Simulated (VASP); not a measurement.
Data:

```
Hf
1.0
    1.59500    -2.76262     0.00000
    1.59500     2.76262     0.00000
    0.00000     0.00000     5.05000
Hf
2
Direct
  0.36190   0.71333   0.25000
  0.66667   0.33333   0.75000
```

Method: PBE GGA, VASP's PBE PAW potentials (set 64) (plane waves; VASP). Run with 400 eV cut-off, 10×10×6 Γ-centred mesh, first-order Methfessel-Paxton smearing of 0.10 eV, potentials Hf_pv.

Q: The ions, cell shape and volume are relaxed. Predict the relaxed structure.

A: 
```
Hf
1.0
    1.59972    -2.77120     0.00000
    1.60066     2.77180     0.00000
    0.00000     0.00000     5.06114
Hf
2
Direct
  0.34796   0.69030   0.25000
  0.68060   0.35637   0.75000
```
Space group P6_3/mmc (194), at a tolerance of 0.03 Å.

Q: How do energy and volume change from the first to the last step?

A: The energy (σ→0) changes by -10.1 meV/atom and the volume by +0.9 %, in 11 ionic steps.

```json
[
 {"step": "1", "E(σ→0) (eV)": "-19.8235", "max force (eV/Å)": "0.295", "pressure (GPa)": "0.93", "volume (Å³)": "44.50"},
 {"step": "2", "E(σ→0) (eV)": "-19.8333", "max force (eV/Å)": "0.183", "pressure (GPa)": "-1.04", "volume (Å³)": "45.33"},
 {"step": "3", "E(σ→0) (eV)": "-19.8333", "max force (eV/Å)": "0.186", "pressure (GPa)": "-1.02", "volume (Å³)": "45.32"},
 {"step": "4", "E(σ→0) (eV)": "-19.8381", "max force (eV/Å)": "0.092", "pressure (GPa)": "0.23", "volume (Å³)": "44.80"},
 {"step": "5", "E(σ→0) (eV)": "-19.8381", "max force (eV/Å)": "0.089", "pressure (GPa)": "0.26", "volume (Å³)": "44.78"},
 {"step": "6", "E(σ→0) (eV)": "-19.8412", "max force (eV/Å)": "0.061", "pressure (GPa)": "0.21", "volume (Å³)": "44.81"},
 {"step": "7", "E(σ→0) (eV)": "-19.8436", "max force (eV/Å)": "0.007", "pressure (GPa)": "0.10", "volume (Å³)": "44.85"},
 {"step": "8", "E(σ→0) (eV)": "-19.8438", "max force (eV/Å)": "0.004", "pressure (GPa)": "-0.20", "volume (Å³)": "44.98"},
 {"step": "9", "E(σ→0) (eV)": "-19.8438", "max force (eV/Å)": "0.005", "pressure (GPa)": "-0.13", "volume (Å³)": "44.94"},
 {"step": "10", "E(σ→0) (eV)": "-19.8438", "max force (eV/Å)": "0.003", "pressure (GPa)": "0.12", "volume (Å³)": "44.84"},
 {"step": "11", "E(σ→0) (eV)": "-19.8438", "max force (eV/Å)": "0.004", "pressure (GPa)": "0.00", "volume (Å³)": "44.89"}
]
```

The compound is Hf in the hcp structure. In the starting cell atoms are displaced from their ideal sites. This run relaxes it. Symmetry was kept, so distortions that lower it aren't found.
